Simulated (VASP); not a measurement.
VASP runs on Hf$_{3}$N$_{4}$ (space group I-43d) share one base input (PBE0 hybrid, plane waves, VASP's PBE PAW potentials (set 64)) and change the settings named in each case.

### INCAR
```
SYSTEM=Hf3N4
PREC=Accurate; ENCUT=400; LREAL=Auto
LASPH=T; ISYM=3
EDIFF=1E-6; NELM=100; ALGO=Normal
LMAXMIX=6
ISMEAR=0; SIGMA=0.01
GGA=PE; LHFCALC=T; AEXX=0.25
HFRCUT=-1; PRECFOCK=Fast
ISIF=2
LWAVE=F; LCHARG=F
```

POSCAR:
```
Hf3N4
1
   -3.2927490000     3.2927490000     3.2927490000
    3.2927490000    -3.2927490000     3.2927490000
    3.2927490000     3.2927490000    -3.2927490000
Hf N
6 8
Direct
  0.8750000000   0.2500000000   0.1250000000
  0.7500000000   0.3750000000   0.6250000000
  0.6250000000   0.7500000000   0.3750000000
  0.2500000000   0.1250000000   0.8750000000
  0.1250000000   0.8750000000   0.2500000000
  0.3750000000   0.6250000000   0.7500000000
  0.5000000000   0.0000000000   0.6336600000
  0.0000000000   0.1336600000   0.5000000000
  0.8663400000   0.8663400000   0.8663400000
  0.1336600000   0.5000000000   0.0000000000
  0.0000000000   0.6336600000   0.5000000000
  0.5000000000   0.0000000000   0.1336600000
  0.6336600000   0.5000000000   0.0000000000
  0.3663400000   0.3663400000   0.3663400000
```

KPOINTS:
```
kpoints
0
gamma
3 3 3
0 0 0
```

POTCAR, in this order: Hf_pv N (PBE.64 set). Program: vasp_std.

```tsv
change	E(σ→0) (eV/atom)	pressure (GPa)	largest force (eV/Å)	gap on the mesh (eV)
base run	-13.2133	6.35	0.200	2.58
AEXX removed, HFRCUT removed, ISYM removed, LHFCALC removed, PRECFOCK removed	-10.5833	13.61	0.373	0.97
HFRCUT removed, HFSCREEN = 0.2	-12.4579	6.12	0.203	1.89
KPOINTS 1×1×1 Γ-centred mesh	-12.5797	12.09	0.596	-
KPOINTS 2×2×2 Γ-centred mesh	-13.2085	6.25	0.192	2.61
ENCUT = 280	-13.2106	-20.32	0.214	2.54
KPOINTS 2×2×2 Γ-centred mesh	-13.2085	6.25	0.192	2.61
```
 Energies of different potentials or functionals have different zeros. At this cut-off the stress carries a Pulay error, which pulls relaxed volumes low.

The structure comes from a computed database's Hf3N4 entry. The cell was not relaxed at this level, forces remain on its atoms, and it may have been scaled.
